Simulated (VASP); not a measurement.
Level of theory: LDA (Ceperley-Alder, Perdew-Zunger), VASP's LDA PAW potentials (set 64) (plane waves; VASP).

Input for VASP

### POSCAR
```
B
1
    2.5099390000     0.0000000000     0.0000000000
   -1.2549690000     2.1736710000     0.0000000000
    0.0000000000     0.0000000000    14.8499800000
B
2
Direct
  0.6666670000   0.3333330000   0.5286190000
  0.3333330000   0.6666670000   0.4713810000
```

INCAR:
```
! general
SYSTEM = B
PREC   = Accurate
ENCUT  = 400
LREAL  = .FALSE.
LASPH  = .TRUE.

! electronic loop
EDIFF  = 1E-6
NELM   = 100
ALGO   = Normal

! smearing
ISMEAR = 0
SIGMA  = 0.272

! ions
ISIF   = 2

! output
LWAVE  = .FALSE.
LCHARG = .FALSE.
```

**KPOINTS**
```
Automatic mesh
0
Gamma
8 8 1
0 0 0
```

POTCAR, in this order: B (LDA.64 set). Program: vasp_std.

Output

OSZICAR:
```
       N       E                     dE             d eps       ncg     rms          rms(c)
DAV:   1     0.223557418233E+02    0.22356E+02   -0.23684E+03   140   0.517E+02
DAV:   2    -0.109891597785E+02   -0.33345E+02   -0.30233E+02   259   0.938E+01
DAV:   3    -0.121593005914E+02   -0.11701E+01   -0.11476E+01   182   0.261E+01
DAV:   4    -0.121662551708E+02   -0.69546E-02   -0.69533E-02   217   0.187E+00
DAV:   5    -0.121662587110E+02   -0.35402E-05   -0.35402E-05   210   0.511E-02    0.496E+00
DAV:   6    -0.107921189127E+02    0.13741E+01   -0.17349E+00   196   0.698E+00    0.207E+00
DAV:   7    -0.105375251616E+02    0.25459E+00   -0.12705E+00   217   0.543E+00    0.894E-01
DAV:   8    -0.105507473597E+02   -0.13222E-01   -0.27800E-01   175   0.274E+00    0.733E-01
DAV:   9    -0.105101399400E+02    0.40607E-01   -0.67583E-02   175   0.124E+00    0.218E-01
DAV:  10    -0.105076291886E+02    0.25108E-02   -0.64500E-03   203   0.424E-01    0.502E-02
DAV:  11    -0.105061967901E+02    0.14324E-02   -0.32818E-03   175   0.256E-01    0.374E-02
DAV:  12    -0.105061692582E+02    0.27532E-04   -0.55912E-04   175   0.105E-01    0.302E-02
DAV:  13    -0.105067731732E+02   -0.60391E-03   -0.48975E-04   189   0.106E-01    0.181E-02
DAV:  14    -0.105075555972E+02   -0.78242E-03   -0.38622E-04   189   0.742E-02    0.618E-03
DAV:  15    -0.105075620036E+02   -0.64064E-05   -0.53829E-06   175   0.132E-02    0.714E-03
DAV:  16    -0.105076505203E+02   -0.88517E-04   -0.25374E-05   161   0.220E-02    0.199E-03
DAV:  17    -0.105076521555E+02   -0.16351E-05   -0.34142E-07   182   0.432E-03    0.156E-03
DAV:  18    -0.105076571283E+02   -0.49728E-05   -0.11229E-06   154   0.434E-03    0.277E-04
DAV:  19    -0.105076572946E+02   -0.16637E-06   -0.21299E-08   175   0.987E-04
   1 F= -.10507657E+02 E0= -.10474170E+02  d E =-.669738E-01
```

### OUTCAR
```
------------------------ aborting loop because EDIFF is reached ----------------------------------------
  FORCE on cell =-STRESS in cart. coord.  units (eV):
  Direction    XX          YY          ZZ          XY          YZ          ZX
  --------------------------------------------------------------------------------------
  Total        1.2059240      1.2059240     -1.4546695      0.0000003      0.0000000     -0.0000000
  in kB       23.8477637     23.8477651    -28.7668337      0.0000055      0.0000000     -0.0000000
  external PRESSURE =       6.3095650 kB  Pullay stress =       0.0000000 kB
  volume of cell :       81.02
      direct lattice vectors                 reciprocal lattice vectors
     2.509939000  0.000000000  0.000000000     0.398416057  0.230025519  0.000000000
    -1.254969000  2.173671000  0.000000000     0.000000000  0.460051222  0.000000000
     0.000000000  0.000000000 14.849980000     0.000000000  0.000000000  0.067340158
 POSITION                                       TOTAL-FORCE (eV/Angst)
 -----------------------------------------------------------------------------------
      1.25497      0.72456      7.84998         0.000000     -0.000000     -1.700284
     -0.00000      1.44911      7.00000        -0.000000      0.000000      1.700284
 -----------------------------------------------------------------------------------
    total drift:                                0.000000      0.000000      0.000000
  FREE ENERGIE OF THE ION-ELECTRON SYSTEM (eV)
  ---------------------------------------------------
  free  energy   TOTEN  =       -10.5076572946 eV

  energy  without entropy=      -10.4406834489  energy(sigma->0) =      -10.47417037
```
(Selected blocks of OUTCAR.)

**OUTCAR**
```
 val. band max:       -2.7285728961   @ k =   0.2500   0.2500   0.0000

 cond. band min:      -2.3762690541   @ k =   0.3750   0.1250   0.0000


 Fermi energy:        -2.4149602028

 k-point     1 :       0.0000    0.0000    0.0000
  band No.  band energies     occupation
      1     -15.9924      2.00000
      2      -8.0365      2.00000
      3      -2.2505      0.39248
      4       1.7923      0.00000
      5       2.0209      0.00000
      6       2.0766      0.00000
      7       2.0767      0.00000

 k-point     2 :       0.1250    0.0000    0.0000
  band No.  band energies     occupation
      1     -15.6213      2.00000
      2      -7.6477      2.00000
      3      -1.8579      0.00377
      4       0.3587      0.00000
      5       1.1656      0.00000
      6       2.3204      0.00000
      7       2.5030      0.00000

 k-point     3 :       0.2500    0.0000    0.0000
  band No.  band energies     occupation
      1     -14.5110      2.00000
      2      -6.6008      2.00000
      3      -2.9019      1.98864
      4      -0.7943      0.00000
      5      -0.3427      0.00000
      6       3.7582      0.00000
      7       3.9078      0.00000

 k-point     4 :       0.3750   -0.0000    0.0000
  band No.  band energies     occupation
      1     -12.6749      2.00000
      2      -7.2132      2.00000
      3      -3.9432      2.00000
      4      -1.4288      0.00000
      5       0.0585      0.00000
      6       4.7722      0.00000
      7       6.1086      0.00000

 k-point     5 :       0.5000    0.0000    0.0000
  band No.  band energies     occupation
      1     -10.1903      2.00000
      2     -10.1317      2.00000
      3      -2.2588      0.41669
      4      -1.8107      0.00168
      5      -0.9704      0.00000
      6       5.2560      0.00000
      7       7.2615      0.00000

 k-point     6 :       0.1250    0.1250    0.0000
  band No.  band energies     occupation
      1     -14.8805      2.00000
...
```

At this cut-off the stress carries a Pulay error, which pulls relaxed volumes low. The cell holds a wide vacuum, so values per volume refer to the whole cell.

The cell is a hypothetical buckled honeycomb sheet of boron with vacuum, run without spin polarization and not relaxed. It is a metal: bands 3 and 4 are partly filled, so the printed valence and conduction band edges only reflect the coarse k-mesh and do not mark a real gap.
